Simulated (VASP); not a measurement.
Band gaps of ZnTe (zinc blende) from VASP (PAW), without and with spin-orbit coupling. Semilocal levels are at their own relaxed cell, hybrids and mBJ at PBE's; 0.00 means no gap at that level.  Unless said otherwise, spin-orbit coupling is left out, though it shifts the bands of the heavy elements here. mBJ is a potential without an energy functional, so only the levels count.

The cell of the PBEsol run:

ZnTe has the cubic space group F-43m (No. 216), the zinc blende structure, Pearson symbol cF8. Cell: a = 6.065 Å, b = 6.065 Å, c = 6.065 Å, α = 90.00°, β = 90.00°, γ = 90.00°. Zn on 4a is surrounded by 4 Te at 2.626 Å (tetrahedral). Te on 4d is surrounded by 4 Zn at 2.626 Å (tetrahedral). (Neighbours: up to the widest gap in distance over summed covalent radii, below 1.35, at either atom; cation-cation and far metal-metal contacts left out.)
(The calculation used a cell of 2 atoms; values per cell refer to that cell.)

```csv
level,gap without SOC (eV),gap with SOC (eV),shift (eV)
PBEsol,1.24,___,___
mBJ (TB09),2.28,___,___
```

Question: Some entries are withheld; supply them.

Answer: 
- mBJ (TB09), gap with SOC (eV): 2.04
- mBJ (TB09), shift (eV): -0.24
- PBEsol, gap with SOC (eV): 0.96
- PBEsol, shift (eV): -0.28

Only levels that ran to the end are used. Left out are those held back, those with too coarse a band path, GW runs whose mesh misses a band edge, hybrids' fits of cells that aren't cubic and levels without matching references; a question may draw on a part of the rest.

The compound is ZnTe in the zinc blende structure.
